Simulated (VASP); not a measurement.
Consider the following.

```xyz
4
Lattice="1.8895 -3.2728 0.0000 1.8895 3.2728 0.0000 0.0000 0.0000 4.4544" Properties=species:S:1:pos:R:3 pbc="T T T"
Mn     0.0000     0.0000     2.2272
Mn     0.0000     0.0000     0.0000
Sb     1.8895     1.0909     1.1136
Sb     1.8895    -1.0909     3.3408
```
Starting moments (μB, in the order of the record's atoms Mn Mn Sb Sb): 2.8 2.8 -0.1 -0.1.

All values below come from PBEsol GGA, VASP's PBE PAW potentials (set 64) (plane waves; VASP). Numerical set-up: 500 eV cut-off, 9×9×7 Γ-centred mesh, first-order Methfessel-Paxton smearing of 0.10 eV, potentials Mn_pv Sb.

The ions, cell shape and volume at an external pressure of 45.0 GPa are relaxed. Which structure does the run end with?

```xyz
4
Lattice="1.8919 -3.2769 0.0000 1.8919 3.2769 0.0000 0.0000 0.0000 4.5195" Properties=species:S:1:pos:R:3 pbc="T T T"
Mn     0.0000     0.0000     2.2598
Mn     0.0000     0.0000     0.0000
Sb     1.8919     1.0923     1.1299
Sb     1.8919    -1.0923     3.3896
```
Space group P6_3/mmc (194), at a tolerance of 0.03 Å. The cell ends with 0.00 μB, on the sites 0.00 0.00 0.00 0.00 μB.

How do energy and volume change from the first to the last step?

The energy (σ→0) changes by -72.2 meV/atom and the volume by +1.7 %, in 6 ionic steps.

The compound is MnSb in the NiAs type structure. This run relaxes it under an external pressure of 45 GPa. Symmetry was kept, so distortions that lower it aren't found.
